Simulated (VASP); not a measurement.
Consider the following.

```
AlC62
1.0
    7.14656     0.00000     0.00000
    0.00000     7.14656     0.00000
    0.00000     0.00000     7.14656
C Al
62 1
Cartesian
  3.57328   0.00000   0.00000
  4.51326   0.94067   0.88865
  5.37084   1.81424   0.01419
  6.27548   2.63338   0.87313
  5.31569   0.03577   1.77390
  6.27125   0.86891   2.66469
  0.00000   0.00000   0.00000
  0.89332   0.89332   0.89332
  1.78664   1.78664   0.00000
  2.71741   2.63074   0.91802
  3.60462   3.53078   0.01567
  4.46753   4.46458   0.93896
  5.35992   5.35992   0.00000
  6.25324   6.25324   0.89332
  1.78664   0.00000   1.78664
  2.65522   0.88123   2.69043
  3.60056   1.74335   1.80528
  5.36475   3.53702   1.74645
  6.22774   4.43171   2.72263
  3.59132  -0.02628   3.58018
  4.47227   0.85052   4.50063
  5.35043   1.75106   3.54232
  6.25230   2.70120   4.51518
  5.35992   0.00000   5.35992
  6.25324   0.89332   6.25324
  0.00000   3.57328   0.00000
  0.89332   4.46660   0.89332
  1.78664   5.35992   0.00000
  2.67996   6.25324   0.89332
  0.00000   1.78664   1.78664
  0.89332   2.67996   2.67996
  1.74539   3.62001   1.75602
  2.63807   4.44349   2.69499
  3.57797   5.37963   1.83303
  4.46660   6.25324   2.67996
  0.00000   0.00000   3.57328
  0.89332   0.89332   4.46660
  1.75459   1.74900   3.54571
  2.65787   2.63326   4.44199
  4.47780   4.50790   4.47076
  5.34729   5.31115   3.60627
  6.25324   6.25324   4.46660
  1.78664   0.00000   5.35992
  2.67996   0.89332   6.25324
  3.59432   1.83181   5.38476
  4.46660   2.67996   6.25324
  5.37212   3.59539   5.31401
  6.25324   4.46660   6.25324
  0.00000   5.35992   1.78664
  0.89332   6.25324   2.67996
  0.00000   3.57328   3.57328
  0.89332   4.46660   4.46660
  1.78664   5.35992   3.57328
  2.67996   6.25324   4.46660
  0.00000   1.78664   5.35992
  0.89332   2.67996   6.25324
  1.78664   3.57328   5.35992
  2.67996   4.46660   6.25324
  3.57328   5.35992   5.35992
  4.46660   6.25324   6.25324
  0.00000   5.35992   5.35992
  0.89332   6.25324   6.25324
  3.59019   3.59931   3.54583
```
Cell charge -2.

Method: PBE GGA, VASP's PBE PAW potentials (set 64) (plane waves; VASP). Run with PREC = Normal, LREAL = Auto, ISYM = 0, NELECT = 253.0, EDIFF = 1E-5, 400 eV cut-off, 1×1×1 Γ-centred mesh, Gaussian smearing of 0.050 eV, potentials C Al. Starting moments (MAGMOM): 63*0.0476. The cell's moment is fixed (NUPDOWN = 3). This holds the defect in an excited high-spin state, not its ground state: the highest filled spin-up level (13.74 eV) ends above the lowest empty spin-down level (11.37 eV).

The cell is charged, with a uniform compensating background. The supercell is sampled at Γ alone, which is coarse: total energies, pressure and levels can be off, energies of defects by several tenths of an eV.

Question: The ions are relaxed. Give the cell that the relaxation ends in.

Answer: 
```
AlC62
1.0
    7.14656     0.00000     0.00000
    0.00000     7.14656     0.00000
    0.00000     0.00000     7.14656
C Al
62 1
Direct
  0.49830   0.99949   0.00022
  0.62134   0.12889   0.12961
  0.74683   0.25125   0.00399
  0.87124   0.38049   0.12962
  0.74686   0.00326   0.25196
  0.87125   0.12884   0.38122
  0.99766   0.00095   0.00170
  0.12235   0.12611   0.12684
  0.24592   0.24992   0.99995
  0.36894   0.37355   0.12305
  0.49931   0.50060   0.00051
  0.62527   0.62998   0.12349
  0.75065   0.75379   0.99987
  0.87242   0.87938   0.12589
  0.24595   0.99929   0.25068
  0.36896   0.12240   0.37427
  0.48368   0.24460   0.24532
  0.75566   0.51527   0.24505
  0.87759   0.62976   0.37445
  0.49934   0.99981   0.50129
  0.62524   0.12280   0.63069
  0.75567   0.24436   0.51601
  0.87760   0.37370   0.63045
  0.75065   0.99918   0.75446
  0.87238   0.12518   0.88010
  0.99951   0.50050   0.00126
  0.12168   0.62505   0.12483
  0.25142   0.75123   0.99707
  0.37290   0.87671   0.12240
  0.99644   0.25285   0.25360
  0.12300   0.37595   0.37665
  0.24519   0.50212   0.24688
  0.36741   0.63178   0.36136
  0.49781   0.75321   0.24666
  0.62377   0.87642   0.37615
  0.99953   0.00053   0.50128
  0.12167   0.12413   0.62580
  0.24516   0.24617   0.50288
  0.36737   0.36067   0.63250
  0.63945   0.63132   0.63205
  0.75401   0.75364   0.50331
  0.87709   0.87682   0.62728
  0.25145   0.99634   0.75193
  0.37287   0.12168   0.87743
  0.49783   0.24595   0.75390
  0.62375   0.37541   0.87714
  0.75398   0.50253   0.75437
  0.87706   0.62652   0.87757
  0.00129   0.75214   0.25129
  0.12379   0.87599   0.37614
  0.99990   0.50013   0.50086
  0.12675   0.62328   0.62398
  0.25188   0.74717   0.49614
  0.37655   0.87285   0.62534
  0.00131   0.25056   0.75283
  0.12380   0.37543   0.87670
  0.25185   0.49546   0.74789
  0.37649   0.62461   0.87358
  0.50231   0.74716   0.74788
  0.62450   0.87621   0.87691
  0.00094   0.74978   0.75051
  0.12589   0.87502   0.87575
  0.56119   0.43820   0.43888
```
Cell charge -2. The cell ends with 3.00 μB, on the first 30 sites 0.03 0.01 0.01 0.01 0.01 0.01 0.01 0.02 0.02 0.01 0.01 0.01 0.03 0.01 0.02 0.01 0.14 0.14 0.01 0.01 0.01 0.14 0.01 0.03 0.01 0.02 0.04 0.02 0.03 0.02 μB.

Question: How much energy does the relaxation gain?

Answer: The energy (σ→0) changes by -139.0 meV/atom, in 18 ionic steps.

The cell is a supercell with a defect, built from C (diamond): Al_C-vac_C, charge -2.
